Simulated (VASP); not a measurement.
A 63-atom supercell of SiC (zinc blende) holds C vacancy in charge state -2. It is relaxed twice, with the total moment held at 0 and at 2 μB. Calculation: PBE GGA, VASP's PBE PAW potentials (set 64) (plane waves; VASP). Settings: PREC = Normal, LREAL = Auto, ISYM = 0, NELECT = 254.0, EDIFF = 1E-5, 400 eV cut-off, 1×1×1 Γ-centred mesh, Gaussian smearing of 0.050 eV, potentials Si C.

The cell is charged, with a uniform compensating background. The supercell is sampled at Γ alone, which is coarse: total energies, pressure and levels can be off, energies of defects by several tenths of an eV.

**Question.** Which spin state lies lower, and by how much?

**Answer.** The state with 0 μB lies lower, by 0.03 eV. That is within the error of the method. The 2 μB state isn't a high-spin state localised at the vacancy: silicon atoms next to it carry only about 0.004 μB, less than those farther away (0.007 to 0.008 μB). The unpaired electrons are spread through the cell, as in conduction-band states, so the small difference says little about spin coupling within the defect.

The cell is a supercell with a defect, built from SiC (zinc blende).
